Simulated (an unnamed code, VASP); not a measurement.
# Te2Pd in two plane-wave programs, part 2 of 2

Aim: how closely do two programs agree when they are given the same cell, functional and k mesh? The cell is taken from a series of runs on this material, whose earlier steps may have relaxed, scaled, displaced or heated it; both programs get it as it stands.

VASP 6.6.1 and the unnamed code.

So far: The starting structure; VASP: zone-centre phonons, LDA.

## Step 3: unnamed code: zone-centre phonons, LDA

Level of this step: the unnamed code beside VASP: Kohn-Sham DFT, plane waves, LDA (unnamed code).

The unnamed code runs on its PAW soft_1 files.

The same cell, functional (in two slightly different forms), mesh and smearing now go to the unnamed code, which takes its cutoff from its data sets.

Input file input.yaml:

```yaml
crystal:
  lattice:
    - [3.7503792358, 0.0, 0.0]
    - [-1.8751896179, 3.3453614028, 0.0]
    - [0.0, 0.0, 31.0]
  atoms:
    - { symbol: Pd, position: [0.3370885731, 0.6741771461, 0.3225806452] }
    - { symbol: Te, position: [0.6647890468, 0.3295780936, 0.3713782073] }
    - { symbol: Te, position: [0.6647890468, 0.3295780936, 0.2737830831] }
  periodic: [true, true, false]
kpoints:
  mp_grid: { grid: [15, 15, 1] }
hamiltonian:
  xc: lda
  pseudopotentials: { kind: paw, paw: { folder: soft_1 }, xc_functional: pbe }
scf:
  occupations: { method: methfessel_paxton, width: 0.2 }
output:
  eigenvalues: true
phonons:
  method: dfpt
```

The run is started by

```console
dft run input.yaml --threads 4 --pin off --max-ram 16384MiB --backend cpu --events-out ev --progress --plain --runs-dir out
```

Numbers of over 12 decimals in the logs are rounded to 6 here.

The log of the run:

```text
Warning: crystal.symmetry: narrowed to the stabiliser of the run's FFT grids — unitary ops 4 → 2. A phonons.method: dfpt run fills in the rows of the dynamical matrix that it does not solve by its symmetry operations, which is exact only for operations that map its FFT grids onto themselves: filled in by any other, the frequencies could depend on the order in which like atoms are typed, or, by more than the grids' own error, on where the crystal sits among the grids' points. Excluded: 2 operations. The run can therefore solve more perturbations, solve them on more k-points, or both, and cost more. [rest of the remark cut]
Engine: dft, aarch64-unknown-linux-gnu
Pseudopotentials: kind: paw
Pseudopotential: Pd, paw, valence charge 18, recommended cutoff 420 eV (normal), soft_1/Pd.paw
Pseudopotential: Te, paw, valence charge 16, recommended cutoff 420 eV (normal), soft_1/Te.paw
Functional definition: SPW92
  exchange = slater_x
  correlation = pw_c
Crystal: 3 atoms, lattice volume = 388.938 Å³
Basis set: ecut = 420 eV, 7631 PW (Γ), exchange–correlation on 54×54×432 points (8 copies of the dense FFT grid, shifted against one another)
Bands: 30, of which v1, the nominal top of the filled ones, is band 25 counted from 1 (24 counted from 0)
Symmetry: 4 space group operations
k-points: 64 of 225 (irreducible under 2 space group operations, time reversal used)
Non-local potential: Pd, projectors of the file, l = 0: 2, l = 1: 2, l = 2: 2, l = 3: 1
Non-local potential: Te, projectors of the file, l = 0: 2, l = 1: 2, l = 2: 2, l = 3: 1
PAW form: soft (Blöchl's): semilocal exchange-correlation on the pseudo side does not see the compensation charge
PAW frozen core: Pd, regenerated for the run's functional, and the local potential with it (the file was generated under x = pbe(κ = 0.804, μ = 0.219515), c = pbe(β = 0.066725))
PAW frozen core: Te, regenerated for the run's functional, and the local potential with it (the file was generated under x = pbe(κ = 0.804, μ = 0.219515), c = pbe(β = 0.066725))
PAW one-centre angular grid: Pd, 590 points (default); XC on 64 Gauss nodes
PAW one-centre angular grid: Te, 590 points (default); XC on 64 Gauss nodes
Initial density: superposition of atomic densities (neutral atoms: chi_scale 0, normalization atom)
Initial wavefunctions: pseudopotential atomic-orbital guess
Functional: x = slater, c = lda
SCF iter   1: F=—  HF=-20502.226870 eV  |F-HF|=—  |Δ(HF+E_count)|=         —  Δρ=6.08e-2  dr2=2.21e1  ethr=3.10e-3  ⟨swp⟩=16.7  Hψ=14400  notcnv=0
preconditioner: auto → LDOS  [metal: Δε(μ)=0.062 eV  Ē_g=7.843 eV  σ=0.200 eV  W_gap=0.26  n_scr=40 (ndim 8)  ℏωp=8.8 eV  f_vac=0.767  D(μ)=2.56/eV (n_scr^D=10)  β→1.0]
SCF iter   2: F=—  HF=-20499.813059 eV  |F-HF|=—  |Δ(HF+E_count)|=    2.41e0  S|Δr|=    0.00e0  Δρ=1.82e-2  dr2=1.63e0  ethr=3.10e-3  ⟨swp⟩=4.0  Hψ=5420  notcnv=0  defer=2
SCF iter   3: F=—  HF=-20499.489731 eV  |F-HF|=—  |Δ(HF+E_count)|=   3.23e-1  S|Δr|=    0.00e0  Δρ=1.48e-2  dr2=8.57e-1  ethr=3.10e-3  ⟨swp⟩=4.2  Hψ=5458  notcnv=0  defer=4
SCF iter   4: F=—  HF=-20499.280337 eV  |F-HF|=—  |Δ(HF+E_count)|=   2.09e-1  S|Δr|=    0.00e0  Δρ=4.37e-3  dr2=8.77e-2  ethr=1.71e-3  ⟨swp⟩=3.9  Hψ=4689  notcnv=0  defer=4
SCF iter   5: F=—  HF=-20499.267163 eV  |F-HF|=—  |Δ(HF+E_count)|=   1.32e-2  S|Δr|=    0.00e0  Δρ=7.85e-4  dr2=5.50e-3  ethr=1.75e-4  ⟨swp⟩=2.9  Hψ=4111  notcnv=0  defer=5
SCF iter   6: F=—  HF=-20499.267582 eV  |F-HF|=—  |Δ(HF+E_count)|=   4.20e-4  S|Δr|=    0.00e0  Δρ=2.22e-4  dr2=2.74e-4  ethr=1.10e-5  ⟨swp⟩=2.6  Hψ=3065  notcnv=0  defer=5
SCF iter   7: F=—  HF=-20499.267528 eV  |F-HF|=—  |Δ(HF+E_count)|=   5.49e-5  S|Δr|=    0.00e0  Δρ=7.16e-5  dr2=3.22e-5  ethr=5.47e-7  ⟨swp⟩=3.1  Hψ=4185  notcnv=0  defer=5
SCF iter   8: F=—  HF=-20499.267529 eV  |F-HF|=—  |Δ(HF+E_count)|=   1.05e-6  S|Δr|=    0.00e0  Δρ=2.34e-5  dr2=2.92e-6  ethr=6.45e-8  ⟨swp⟩=3.3  Hψ=3625  notcnv=0  defer=5
SCF iter   9: F=—  HF=-20499.267602 eV  |F-HF|=—  |Δ(HF+E_count)|=   7.34e-5  S|Δr|=    0.00e0  Δρ=1.13e-5  dr2=6.67e-7  ethr=5.85e-9  ⟨swp⟩=3.0  Hψ=4134  notcnv=0  defer=5
SCF iter  10: F=—  HF=-20499.267602 eV  |F-HF|=—  |Δ(HF+E_count)|=   1.57e-7  S|Δr|=    0.00e0  Δρ=2.57e-6  dr2=3.88e-8  ethr=1.33e-9  ⟨swp⟩=3.0  Hψ=4134  notcnv=0  defer=5
SCF iter  11: F=—  HF=-20499.267602 eV  |F-HF|=—  |Δ(HF+E_count)|=   1.07e-7  S|Δr|=    0.00e0  Δρ=7.22e-7  dr2=2.51e-9  ethr=7.75e-11  ⟨swp⟩=4.0  Hψ=4654  notcnv=0  defer=5
SCF iter  12: F=—  HF=-20499.267602 eV  |F-HF|=—  |Δ(HF+E_count)|=   8.60e-9  S|Δr|=    0.00e0  Δρ=3.39e-7  dr2=4.38e-10  ethr=5.03e-12  ⟨swp⟩=2.7  Hψ=3651  notcnv=0  defer=5
SCF iter  13: F=—  HF=-20499.267602 eV  |F-HF|=—  |Δ(HF+E_count)|=   1.20e-9  S|Δr|=    0.00e0  Δρ=7.34e-8  dr2=1.84e-11  ethr=1.00e-12  ⟨swp⟩=3.0  Hψ=3894  notcnv=0  defer=5
SCF iter  14: F=-20499.267602 eV  HF=-20499.267602 eV  |F-HF|=0.00e0  |Δ(HF+E_count)|=   1.19e-9  S|Δr|=    0.00e0  Δρ=2.46e-8  dr2=4.30e-12  ethr=1.00e-12  ⟨swp⟩=17.1  Hψ=15294  notcnv=0
SCF 1 converged in 14 iterations: F = -20499.267602 eV  dr2 = 4.30e-12
  greatest PAW one-centre occupation: 0.999 electrons in one spin orbital (limit 2), on the Te atom at site 1 (counted from 0), in its partial waves of l = 2
DFPT response loops at Γ: preconditioner auto → none (partly filled bands, converged f_vac=0.769); β = 0.50; Broyden in place of MSR1
SCF converged after 14 iterations
Stability not checked: this state was not tested for a lower state beside it, because cold or Methfessel-Paxton smearing, or corrected tetrahedra, fill the levels in a way that the test cannot read (fill_not_monotonic; see scf.lower_state_search)
Free energy (F): -20499.267602 eV
Harris-Foulkes:  -20499.267602 eV  (|F-HF|=0.00e0)
Internal energy: -20499.257049 eV  (E = F + TS)
E sigma→0 (E₀):  -20499.264964 eV
Entropy (-TS):   -0.010553 eV (-3.518 meV/atom)
Fermi energy:    -4.418037 eV
--- Per-component energies (eV) ---
  E_band       = -1554.136057
  E_kinetic    = 796.903651
  E_local      = -118202.528477  (includes V_loc(G=0)·N_el)
  E_nonlocal   = 518.107712
  E_hartree    = 58468.619783
  E_xc         = -382.438313
  E_vxc        = -380.946597  (∫ρ·V_xc dr)
  E_paw        = -12719.222750  (= ΣΔE_a)
  E_vpaw       = -1222.912626  (= ΣTr[D̂ρ^β])
  E_aug_tail   = 0.000335  (compensation charges beyond the density's cutoff)
  E_ewald      = 51019.262991
  E_core_change = 2.038019  (= ΣΔE_core)
  E_smearing   = -0.010553  (= −TS)
  E_closure    = -0.000000  (closes the sum)
  Σ components = -20499.267602   (vs F -20499.267602, Δ=0.00e0)
--- Band table (eV; the first three rows and the last of 64) ---
  k-point 0: bands = [... 21 lower, -6.9889, -5.5146, -3.5673, -3.2829, -3.2428, -3.1864, -1.0204 (-1.0205°), -0.4177, ... 1 higher]
  k-point 1: bands = [... 21 lower, -7.0158, -5.4534, -3.9249, -3.5154, -3.4130, -3.1794, -0.8286 (-0.8290°), -0.2788, ... 1 higher]
  k-point 2: bands = [... 21 lower, -7.1083, -5.3227, -4.6437, -4.0980, -3.7545, -3.1608, -0.5781 (-0.5788°), -0.0976, ... 1 higher]
  k-point 63: bands = [... 21 lower, -7.8871, -6.7860, -6.7781, -5.9441, -4.2637, -3.2102, -0.5395, 1.1713, ... 1 higher]
  ° read free of the cell's end (the report's vacuum.weakly_bound_levels)
--- Phonons (Γ-DFPT): 9 representative perturbations + reference, on 64 of 225 k-points (Σ response iterations 40) ---
  ASR residual: 3.647e-5 → 0.000e0 eV/Å²; symmetrization residual: 2.318e-5 eV/Å²
  The last average, over the group as it would stand without the narrowing to the FFT grids, took up to 1.070e-5 eV/Å² of the zone centre's force constants
  ASR residual per site (eV/Å²): 3.65e-5 2.80e-5 2.00e-5
  Γ frequencies (cm⁻¹): 0.00 0.00 0.00 96.63 98.44 141.96 152.72 153.01 158.47
  non-analytic LO–TO correction: not included (Born effective charges unavailable; polar crystals: no LO–TO splitting at Γ)
```

The job ended after 4.7 min (4 threads of Arm Neoverse V1, shared host; peak memory 2.3 GiB).

## Step 4: Side by side

Known differences besides the potentials themselves: the unnamed code cuts the interaction across the vacuum, VASP repeats the sheet without a dipole correction; the data sets hold 50 valence electrons in the unnamed code (on its PAW soft_1 files) and 22 in VASP; the cutoff is 420 eV in the unnamed code and 500 eV in VASP; VASP's log shows a relativistic correction to its local exchange, the unnamed code's none. Total energies have different zeros and are not compared.

The two programs side by side:

| quantity | unnamed code | VASP | difference |
| --- | --- | --- | --- |
| optical mode 1 (cm⁻¹) | 96.6 | 96.8 | -0.20 % |
| optical mode 2 (cm⁻¹) | 98.4 | 98.8 | -0.40 % |
| optical mode 3 (cm⁻¹) | 142.0 | 143.3 | -0.92 % |
| optical mode 4 (cm⁻¹) | 152.7 | 153.1 | -0.27 % |
| optical mode 5 (cm⁻¹) | 153.0 | 153.5 | -0.34 % |
| optical mode 6 (cm⁻¹) | 158.5 | 159.0 | -0.34 % |

Modes are paired by rising frequency, not by their patterns, so a pair may set unlike modes beside each other; they are those without the splitting of longitudinal modes. Where the cell holds vacuum, a pressure given here is an average over it and none of the material.

## Step 5: What came out

```
r.m.s. difference of the optical zone-centre modes, each program's sorted by frequency (zone-centre phonons, LDA) : 0.67 cm⁻¹
difference in optical mode 3 (zone-centre phonons, LDA)                                                           : -0.9 %
```

In words: The r.m.s. difference of the optical zone-centre modes, each program's sorted by frequency is 0.67 cm⁻¹ (zone-centre phonons, LDA). The data sets hold unlike numbers of valence electrons (50 in the unnamed code and 22 in VASP), so part of the differences may come from the potentials. Among the rows given in per cent, the largest difference of the zone-centre phonons, LDA pair is in optical mode 3, -0.9 %. Such differences can come from data sets, numerical settings and the points named under the comparisons, not from the functional's error against experiment.

[Lines on the potential files, build, host, timing and source positions are cut from VASP's logs without a mark.]

[Logs are printed without paths, hosts, clocks, repeated set-up lines and the standing remarks that a program may print on its own settings, such as how far it seeks lower states.]

[Hosts, paths, dates, database ids (printed as entryN), source tags and the programs' standing remarks are cut or masked in the printed files.]

[VASP runs that did not converge can be left out without a line of their own.]
